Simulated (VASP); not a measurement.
Calculation: r2SCAN meta-GGA, VASP's PBE PAW potentials (set 64) (plane waves; VASP).

A VASP calculation is set up with these files.

**POSCAR**
```
HfO2
1
    0.0000000000     2.4424066270     2.4424066270
    2.4424066270     0.0000000000     2.4424066270
    2.4424066270     2.4424066270     0.0000000000
Hf O
1 2
Direct
  0.0000000000   0.0000000000   0.0000000000
  0.2500000000   0.2500000000   0.2500000000
  0.7500000000   0.7500000000   0.7500000000
```

### INCAR
```
# general
SYSTEM  = HfO2
PREC    = Accurate
ENCUT   = 620
LREAL   = .FALSE.
LASPH   = .TRUE.   # aspherical one-centre terms

# electronic loop
EDIFF   = 1E-6   # SCF stop (eV)
NELM    = 100   # most electronic steps
ALGO    = Normal   # blocked Davidson
LMAXMIX = 6
LMIXTAU = .TRUE.

# smearing
ISMEAR  = 0
SIGMA   = 0.05

# functional
METAGGA = R2SCAN

# ions
IBRION  = 2   # conjugate gradients
NSW     = 40   # most ionic steps
ISIF    = 3   # ions, shape and volume
EDIFFG  = -0.02   # ionic stop
PSTRESS = 450   # kbar

# output
LWAVE   = .FALSE.
LCHARG  = .FALSE.
```

File KPOINTS:
```
Automatic mesh
0
Gamma
8 8 8
0 0 0
```

POTCAR, in this order: Hf_pv O (PBE.64 set). Program: vasp_std.

Energy and stress use the plane-wave basis of the starting cell. Unless said otherwise, spin-orbit coupling is left out, though it shifts the bands of the heavy elements here.

Predict the energy per atom (σ→0), volume per atom, band gap (on the k-mesh).

| Quantity | Result |
|---|---|
| energy per atom (σ→0) | -22.695 eV/atom |
| band gap (on the k-mesh) | 4.73 eV |
| volume per atom | 9.38 Å³/atom |

**OSZICAR**
```
...
DAV:  11    -0.680932551556E+02   -0.46899E-06   -0.28580E-07   540   0.661E-03
   3 F= -.60184016E+02 E0= -.60184016E+02  d E =-.496240E-01
       N       E                     dE             d eps       ncg     rms          rms(c)
DAV:   1    -0.680846382163E+02    0.86165E-02   -0.31457E-03   996   0.577E-01    0.231E-01
DAV:   2    -0.680845502165E+02    0.88000E-04   -0.41601E-04   926   0.170E-01    0.755E-02
DAV:   3    -0.680845471194E+02    0.30971E-05   -0.20980E-05  1045   0.488E-02    0.478E-02
DAV:   4    -0.680845481020E+02   -0.98255E-06   -0.80817E-06  1080   0.309E-02
   4 F= -.60184088E+02 E0= -.60184088E+02  d E =-.496961E-01
```

The compound is HfO2 in the fluorite structure, the high-temperature cubic form, which is unstable at 0 K; the monoclinic form is the stable one at ambient pressure, and denser orthorhombic forms take over under high pressure. This run relaxes it under an external pressure of 45 GPa. F and E0 in the OSZICAR's ionic-step lines therefore include the pressure–volume term (they are enthalpies), while the energy in the table leaves it out. Symmetry was kept, so distortions that lower it aren't found.
